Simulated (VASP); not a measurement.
Given:

```
AlB2
1.0
    1.50316    -2.60355     0.00000
    1.50316     2.60355     0.00000
    0.00000     0.00000     3.29222
Al B
1 2
Cartesian
  1.50316   2.60355   0.00000
  1.50316   0.86785   1.64611
  1.50316  -0.86785   1.64611
```

Method: PBE GGA, VASP's PBE PAW potentials (set 64) (plane waves; VASP). Numerical set-up: 520 eV cut-off, 13×13×10 Γ-centred mesh, tetrahedra with Blöchl corrections, potentials Al B.

Task: Estimate the energy per atom (σ→0), band gap (on the k-mesh) with the smallest direct gap where there is one.

Result: 
The band gap (on the k-mesh) comes out as none (metal, semimetal or under 0.01 eV) and the energy per atom (σ→0) is -5.761 eV/atom.

The compound is AlB2 in the AlB2 type structure. It was relaxed first. The electron count is odd and the run is not spin-polarised, which forces a metal.
